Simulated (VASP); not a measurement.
These are PBEsol GGA, VASP's PBE PAW potentials (set 64) (plane waves; VASP) values and carry that method's errors.

Input for VASP

**KPOINTS**
```
K-points
0
G
 11 11 8
0 0 0
```

INCAR:
```
SYSTEM=YSi
PREC=Accurate; ENCUT=530; LREAL=.FALSE.
LASPH=.TRUE.
EDIFF=1E-7; NELM=100; ALGO=Normal
LMAXMIX=4
ISMEAR=1; SIGMA=0.1
GGA=PS
IBRION=6; NSW=1; ISIF=3
POTIM=0.015; NFREE=2
LWAVE=.FALSE.; LCHARG=.FALSE.
```

### POSCAR
```
YSi
1
    3.5553034235    -0.0000000000     0.0000000000
   -1.7776517117     3.0789835426    -0.0000000000
    0.0000000000     0.0000000000     4.1930351433
Y Si
1 1
Direct
  0.0000000000   0.0000000000   1.0000000000
  0.6666670000   0.3333330000   0.5000000000
```

POTCAR, in this order: Y_sv Si (PBE.64 set). Program: vasp_std.

Output of the run:

**OSZICAR**
```
...
DAV:   9    -0.132140997117E+02   -0.40895E-06   -0.34373E-09  3750   0.510E-04    0.833E-05
DAV:  10    -0.132140997225E+02   -0.10826E-07   -0.10442E-09  3540   0.251E-04
  12 F= -.13214100E+02 E0= -.13214689E+02  d E =0.176668E-02
       N       E                     dE             d eps       ncg     rms          rms(c)
DAV:   1    -0.132438273636E+02   -0.29728E-01   -0.94189E-01  6368   0.799E+00    0.134E+00
DAV:   2    -0.132227043960E+02    0.21123E-01   -0.28601E-02  7302   0.148E+00    0.650E-01
DAV:   3    -0.132140458902E+02    0.86585E-02   -0.18466E-02  7363   0.131E+00    0.188E-01
DAV:   4    -0.132141113034E+02   -0.65413E-04   -0.76759E-04  6956   0.242E-01    0.108E-01
DAV:   5    -0.132141011056E+02    0.10198E-04   -0.27335E-05  7872   0.525E-02    0.436E-02
DAV:   6    -0.132140996950E+02    0.14106E-05   -0.26470E-06  7827   0.164E-02    0.743E-03
DAV:   7    -0.132140997380E+02   -0.43043E-07   -0.21016E-07  6303   0.434E-03
  13 F= -.13214100E+02 E0= -.13214689E+02  d E =0.176661E-02
       N       E                     dE             d eps       ncg     rms          rms(c)
DAV:   1    -0.132202051920E+02   -0.61055E-02   -0.72706E-01  6725   0.855E+00    0.553E-01
DAV:   2    -0.132187155484E+02    0.14896E-02   -0.36071E-02  8276   0.174E+00    0.326E-01
DAV:   3    -0.132155641911E+02    0.31514E-02   -0.35297E-03  8292   0.601E-01    0.929E-02
DAV:   4    -0.132150771947E+02    0.48700E-03   -0.86443E-04  8661   0.286E-01    0.249E-02
DAV:   5    -0.132150417902E+02    0.35405E-04   -0.52231E-05  8119   0.758E-02    0.887E-03
DAV:   6    -0.132150283151E+02    0.13475E-04   -0.36876E-06  8273   0.178E-02    0.334E-03
DAV:   7    -0.132150226634E+02    0.56518E-05   -0.29764E-07  7767   0.433E-03    0.105E-03
DAV:   8    -0.132150215536E+02    0.11098E-05   -0.36018E-08  4576   0.258E-03    0.284E-04
DAV:   9    -0.132150213415E+02    0.21208E-06   -0.93603E-09  4270   0.892E-04    0.549E-05
DAV:  10    -0.132150212908E+02    0.50717E-07   -0.15571E-09  4036   0.335E-04
  14 F= -.13215021E+02 E0= -.13215703E+02  d E =0.204401E-02
       N       E                     dE             d eps       ncg     rms          rms(c)
DAV:   1    -0.132112967074E+02    0.37246E-02   -0.84089E-01  6743   0.866E+00    0.453E-01
DAV:   2    -0.132150504997E+02   -0.37538E-02   -0.40434E-02  7439   0.147E+00    0.207E-01
DAV:   3    -0.132150288981E+02    0.21602E-04   -0.39223E-04  8132   0.184E-01    0.892E-02
DAV:   4    -0.132150215730E+02    0.73251E-05   -0.40636E-05  8075   0.689E-02    0.135E-02
DAV:   5    -0.132150211667E+02    0.40636E-06   -0.10452E-05  7841   0.281E-02    0.429E-03
DAV:   6    -0.132150211413E+02    0.25388E-07   -0.87006E-07  7908   0.104E-02
  15 F= -.13215021E+02 E0= -.13215702E+02  d E =0.204406E-02
       N       E                     dE             d eps       ncg     rms          rms(c)
DAV:   1    -0.132106948198E+02    0.43263E-02   -0.84260E-01  2420   0.987E+00    0.359E-01
DAV:   2    -0.132145035214E+02   -0.38087E-02   -0.41441E-02  2855   0.173E+00    0.197E-01
DAV:   3    -0.132144200225E+02    0.83499E-04   -0.56459E-04  3027   0.217E-01    0.834E-02
DAV:   4    -0.132143479379E+02    0.72085E-04   -0.43423E-05  2968   0.670E-02    0.199E-02
DAV:   5    -0.132143189190E+02    0.29019E-04   -0.57332E-06  2900   0.220E-02    0.374E-03
DAV:   6    -0.132143132074E+02    0.57116E-05   -0.78240E-07  2921   0.103E-02    0.124E-03
DAV:   7    -0.132143113854E+02    0.18220E-05   -0.12971E-07  2371   0.349E-03    0.565E-04
DAV:   8    -0.132143114624E+02   -0.76964E-07   -0.87554E-09  1519   0.106E-03
  16 F= -.13214311E+02 E0= -.13214990E+02  d E =0.203691E-02
       N       E                     dE             d eps       ncg     rms          rms(c)
DAV:   1    -0.132078975170E+02    0.64139E-02   -0.12290E+00  2444   0.101E+01    0.671E-01
DAV:   2    -0.132143650330E+02   -0.64675E-02   -0.71652E-02  2799   0.184E+00    0.316E-01
DAV:   3    -0.132143242039E+02    0.40829E-04   -0.12268E-03  2853   0.277E-01    0.129E-01
DAV:   4    -0.132143122978E+02    0.11906E-04   -0.91201E-05  2932   0.931E-02    0.338E-02
DAV:   5    -0.132143116368E+02    0.66092E-06   -0.15439E-05  3018   0.318E-02    0.642E-03
DAV:   6    -0.132143114713E+02    0.16550E-06   -0.12277E-06  2922   0.124E-02    0.240E-03
DAV:   7    -0.132143114689E+02    0.24347E-08   -0.18243E-07  2437   0.383E-03
  17 F= -.13214311E+02 E0= -.13214990E+02  d E =0.203689E-02
       N       E                     dE             d eps       ncg     rms          rms(c)
DAV:   1    -0.132126666833E+02    0.16448E-02   -0.47252E-01  6710   0.720E+00    0.321E-01
DAV:   2    -0.132150996681E+02   -0.24330E-02   -0.25505E-02  8024   0.124E+00    0.193E-01
DAV:   3    -0.132150334003E+02    0.66268E-04   -0.38436E-04  8968   0.154E-01    0.182E-02
DAV:   4    -0.132150294775E+02    0.39228E-05   -0.22187E-05  8270   0.351E-02    0.112E-02
DAV:   5    -0.132150248269E+02    0.46506E-05   -0.34980E-06  8191   0.133E-02    0.323E-03
DAV:   6    -0.132150229968E+02    0.18301E-05   -0.85604E-07  8132   0.609E-03    0.836E-04
DAV:   7    -0.132150220953E+02    0.90147E-06   -0.12945E-07  4952   0.266E-03    0.396E-04
DAV:   8    -0.132150217870E+02    0.30832E-06   -0.42524E-08  4159   0.144E-03    0.117E-04
DAV:   9    -0.132150217006E+02    0.86365E-07   -0.87096E-09  3901   0.781E-04
  18 F= -.13215022E+02 E0= -.13215703E+02  d E =0.204401E-02
       N       E                     dE             d eps       ncg     rms          rms(c)
DAV:   1    -0.132151875688E+02   -0.16578E-03   -0.90428E-02  6866   0.134E+00    0.411E-01
DAV:   2    -0.132150887103E+02    0.98858E-04   -0.18791E-03  8275   0.299E-01    0.221E-01
DAV:   3    -0.132150219066E+02    0.66804E-04   -0.28529E-04  7856   0.118E-01    0.196E-02
DAV:   4    -0.132150222618E+02   -0.35515E-06   -0.18723E-05  8018   0.312E-02    0.127E-02
DAV:   5    -0.132150217924E+02    0.46936E-06   -0.15661E-06  8474   0.110E-02    0.273E-03
DAV:   6    -0.132150217796E+02    0.12862E-07   -0.23217E-07  6817   0.380E-03
  19 F= -.13215022E+02 E0= -.13215703E+02  d E =0.204403E-02
       N       E                     dE             d eps       ncg     rms          rms(c)
DAV:   1    -0.132149225445E+02    0.99248E-04   -0.95385E-02  2432   0.157E+00    0.379E-01
DAV:   2    -0.132147847332E+02    0.13781E-03   -0.26474E-03  3040   0.365E-01    0.176E-01
DAV:   3    -0.132144978005E+02    0.28693E-03   -0.14499E-04  2749   0.986E-02    0.404E-02
DAV:   4    -0.132143919716E+02    0.10583E-03   -0.17712E-05  3016   0.318E-02    0.110E-02
DAV:   5    -0.132143365724E+02    0.55399E-04   -0.39497E-06  2886   0.164E-02    0.346E-03
DAV:   6    -0.132143250353E+02    0.11537E-04   -0.48700E-07  2834   0.566E-03    0.175E-03
DAV:   7    -0.132143131031E+02    0.11932E-04   -0.10895E-07  1600   0.267E-03    0.316E-04
DAV:   8    -0.132143125997E+02    0.50344E-06   -0.19613E-08  1426   0.113E-03    0.145E-04
DAV:   9    -0.132143120279E+02    0.57178E-06   -0.45766E-09  1372   0.510E-04    0.575E-05
DAV:  10    -0.132143119523E+02    0.75548E-07   -0.11868E-09  1348   0.262E-04
  20 F= -.13214312E+02 E0= -.13214991E+02  d E =0.203690E-02
       N       E                     dE             d eps       ncg     rms          rms(c)
DAV:   1    -0.132145775066E+02   -0.26548E-03   -0.15152E-01  2450   0.179E+00    0.649E-01
DAV:   2    -0.132144316182E+02    0.14589E-03   -0.51096E-03  2838   0.495E-01    0.289E-01
DAV:   3    -0.132143151226E+02    0.11650E-03   -0.44993E-04  2615   0.166E-01    0.464E-02
DAV:   4    -0.132143133923E+02    0.17303E-05   -0.25534E-05  2924   0.442E-02    0.196E-02
DAV:   5    -0.132143119686E+02    0.14237E-05   -0.52091E-06  3369   0.232E-02    0.245E-03
DAV:   6    -0.132143119882E+02   -0.19581E-07   -0.46621E-07  2737   0.596E-03
  21 F= -.13214312E+02 E0= -.13214991E+02  d E =0.203691E-02
```

**OUTCAR**
```
------------------------ aborting loop because EDIFF is reached ----------------------------------------
  FORCE on cell =-STRESS in cart. coord.  units (eV):
  Direction    XX          YY          ZZ          XY          YZ          ZX
  --------------------------------------------------------------------------------------
  Total        0.0041605      0.0041605     -0.0075868      0.0000000     -0.0000000     -0.0000000
  in kB        0.1452255      0.1452256     -0.2648238      0.0000000     -0.0000000     -0.0000000
  external PRESSURE =       0.0085424 kB  Pullay stress =       0.0000000 kB
  volume of cell :       45.90
      direct lattice vectors                 reciprocal lattice vectors
     3.555303423  0.000000000  0.000000000     0.281269945  0.162391254  0.000000000
    -1.777651712  3.078983543  0.000000000     0.000000000  0.324782509  0.000000000
     0.000000000  0.000000000  4.193035143     0.000000000  0.000000000  0.238490727
 POSITION                                       TOTAL-FORCE (eV/Angst)
 -----------------------------------------------------------------------------------
      0.00000      0.00000      0.00000         0.000000     -0.000000     -0.126819
      1.77765      1.02633      2.08152        -0.000000      0.000000      0.126819
 -----------------------------------------------------------------------------------
    total drift:                               -0.000101      0.000058      0.000088
  FREE ENERGIE OF THE ION-ELECTRON SYSTEM (eV)
  ---------------------------------------------------
  free  energy   TOTEN  =       -13.2143119882 eV

  energy  without entropy=      -13.2163488959  energy(sigma->0) =      -13.21499096

   1 f  =    9.839275 THz    61.821985 2PiTHz  328.202872 cm-1    40.691952 meV
             X         Y         Z           dx          dy          dz
      0.000000  0.000000  0.000000     0.000000    0.000000   -0.489905
      1.777653  1.026327  2.096518     0.000000    0.000000    0.871776

   2 f  =    4.950384 THz    31.104177 2PiTHz  165.127020 cm-1    20.473132 meV
             X         Y         Z           dx          dy          dz
      0.000000  0.000000  0.000000     0.000027    0.490036    0.000000
      1.777653  1.026327  2.096518    -0.000047   -0.871702    0.000000

   3 f  =    4.950383 THz    31.104172 2PiTHz  165.126995 cm-1    20.473129 meV
             X         Y         Z           dx          dy          dz
      0.000000  0.000000  0.000000     0.490036   -0.000027   -0.000000
      1.777653  1.026327  2.096518    -0.871702    0.000047   -0.000000

   4 f/i=    0.000428 THz     0.002690 2PiTHz    0.014283 cm-1     0.001771 meV
             X         Y         Z           dx          dy          dz
      0.000000  0.000000  0.000000    -0.871672    0.007323   -0.000000
      1.777653  1.026327  2.096518    -0.490019    0.004117   -0.000000

   5 f/i=    0.000428 THz     0.002690 2PiTHz    0.014283 cm-1     0.001771 meV
             X         Y         Z           dx          dy          dz
      0.000000  0.000000  0.000000     0.007323    0.871672   -0.000000
      1.777653  1.026327  2.096518     0.004117    0.490019   -0.000000

   6 f/i=    0.000622 THz     0.003910 2PiTHz    0.020758 cm-1     0.002574 meV
             X         Y         Z           dx          dy          dz
      0.000000  0.000000  0.000000     0.000000    0.000000    0.871776
      1.777653  1.026327  2.096518     0.000000    0.000000    0.489905

 ELASTIC MODULI CONTR FROM IONIC RELAXATION (kBar)
 Direction    XX          YY          ZZ          XY          YZ          ZX
 --------------------------------------------------------------------------------
 XX        -195.8118    195.8118      0.0000     -0.0000      0.0000     -0.0000
 YY         195.8118   -195.8119      0.0000     -0.0000      0.0000      0.0000
 ZZ           0.0000      0.0000     -0.0000      0.0000      0.0000     -0.0000
 XY          -0.0000     -0.0000      0.0000   -195.8118      0.0000      0.0000
 YZ           0.0000      0.0000      0.0000      0.0000      0.0000      0.0000
 ZX          -0.0000      0.0000     -0.0000      0.0000      0.0000     -0.0000
 --------------------------------------------------------------------------------

 TOTAL ELASTIC MODULI (kBar)
 Direction    XX          YY          ZZ          XY          YZ          ZX
 --------------------------------------------------------------------------------
 XX         474.3306    683.0117    641.0153      0.0000     -0.0000     -0.0000
 YY         683.0117    474.3309    641.0155      0.0000      0.0000      0.0000
 ZZ         641.0153    641.0155   1793.4639      0.0000      0.0000     -0.0000
 XY           0.0000      0.0000      0.0000   -104.3405      0.0000      0.0000
 YZ           0.0000      0.0000      0.0000      0.0000    359.6898      0.0000
 ZX          -0.0000      0.0000     -0.0000      0.0000      0.0000    359.6897
 --------------------------------------------------------------------------------
```
(Selected blocks of OUTCAR.)

Finite-difference elastic constants of metals are sensitive to mesh and smearing; shear constants can be off by tens of GPa.

The structure was generated: YSi was put into the WC type (P-6m2), which need not be its known phase. It was relaxed first, with its symmetry held. The negative XY modulus (about -104 kBar) means that, as computed, this cell is unstable to shear in the hexagonal plane, though a value this small could change sign with mesh and smearing. The electron count is odd and the run is not spin-polarised, which forces a metal.
